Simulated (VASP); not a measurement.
All values below come from PBE GGA, VASP's PBE PAW potentials (set 64) (plane waves; VASP).

VASP ran on this input.

POSCAR:
```
KF
2.7103070
  0.0000000000   0.9999998858   0.9999998858
  0.9999998858   0.0000000000   0.9999998858
  0.9999998858   0.9999998858   0.0000000000
K F
1 1
direct
 -0.0138360725   0.0138360725   0.0138360725
  0.5000000000   0.5000000000   0.5000000000
```

**INCAR**
```
NELM  =  100   ! most electronic steps
GGA  =  PE
PREC  =  Accurate
SYSTEM  =  KF
ALGO  =  Normal   ! blocked Davidson
ENCUT  =  600
ISIF  =  2   ! forces and stress, cell fixed
LREAL  =  .FALSE.   ! projection in real space or not
ISMEAR  =  0   ! Gaussian
LASPH  =  .TRUE.   ! aspherical one-centre terms
LWAVE  =  .FALSE.
LCHARG  =  .FALSE.
SIGMA  =  0.05   ! width (eV)
EDIFF  =  1E-7   ! SCF stop (eV)
```

File KPOINTS:
```
K-points
0
G
8 8 8
0 0 0
```

POTCAR, in this order: K_sv F (PBE.64 set). Program: vasp_std.

The run wrote:

### OSZICAR
```
       N       E                     dE             d eps       ncg     rms          rms(c)
DAV:   1     0.122114428354E+03    0.12211E+03   -0.89788E+03  1416   0.142E+03
DAV:   2    -0.423595952345E+01   -0.12635E+03   -0.11684E+03  1740   0.345E+02
DAV:   3    -0.939150792826E+01   -0.51555E+01   -0.51315E+01  1820   0.672E+01
DAV:   4    -0.957302939644E+01   -0.18152E+00   -0.18133E+00  2256   0.995E+00
DAV:   5    -0.957429711541E+01   -0.12677E-02   -0.12677E-02  1812   0.974E-01    0.627E+00
DAV:   6    -0.832726075459E+01    0.12470E+01   -0.44089E+00  1580   0.181E+01    0.363E+00
DAV:   7    -0.829906955948E+01    0.28191E-01   -0.12592E-01  1932   0.317E+00    0.218E+00
DAV:   8    -0.829488850775E+01    0.41811E-02   -0.57904E-02  1560   0.284E+00    0.210E-01
DAV:   9    -0.829663086848E+01   -0.17424E-02   -0.64432E-03  1952   0.666E-01    0.122E-01
DAV:  10    -0.829720864767E+01   -0.57778E-03   -0.91975E-04  1632   0.303E-01    0.608E-02
DAV:  11    -0.829734160689E+01   -0.13296E-03   -0.36531E-04  1568   0.157E-01    0.200E-02
DAV:  12    -0.829733361316E+01    0.79937E-05   -0.61839E-05  1820   0.665E-02    0.711E-03
DAV:  13    -0.829733323993E+01    0.37323E-06   -0.52327E-06  1576   0.231E-02    0.273E-03
DAV:  14    -0.829733328353E+01   -0.43608E-07   -0.45033E-07  1832   0.621E-03
   1 F= -.82973333E+01 E0= -.82973333E+01  d E =-.102056E-16
```

### OUTCAR
```
------------------------ aborting loop because EDIFF is reached ----------------------------------------
  FORCE on cell =-STRESS in cart. coord.  units (eV):
  Direction    XX          YY          ZZ          XY          YZ          ZX
  --------------------------------------------------------------------------------------
  Total        0.0525124     -0.0087737     -0.0087737     -0.0000000      0.0000000      0.0000000
  in kB        2.1129417     -0.3530255     -0.3530255     -0.0000000      0.0000000      0.0000000
  external PRESSURE =       0.4689635 kB  Pullay stress =       0.0000000 kB
  volume of cell :       39.82
      direct lattice vectors                 reciprocal lattice vectors
     0.000000000  2.710306690  2.710306690    -0.184480967  0.184480967  0.184480967
     2.710306690  0.000000000  2.710306690     0.184480967 -0.184480967  0.184480967
     2.710306690  2.710306690  0.000000000     0.184480967  0.184480967 -0.184480967
 POSITION                                       TOTAL-FORCE (eV/Angst)
 -----------------------------------------------------------------------------------
      0.07500      2.71031      2.71031        -0.102415      0.000000      0.000000
      2.71031      2.71031      2.71031         0.102415      0.000000      0.000000
 -----------------------------------------------------------------------------------
    total drift:                               -0.000011      0.000000      0.000000
  FREE ENERGIE OF THE ION-ELECTRON SYSTEM (eV)
  ---------------------------------------------------
  free  energy   TOTEN  =        -8.2973332835 eV

  energy  without entropy=       -8.2973332835  energy(sigma->0) =       -8.29733328
```
(Selected blocks of OUTCAR.)

The compound is KF in the rock salt structure. This cell was strained or had an atom moved on purpose.
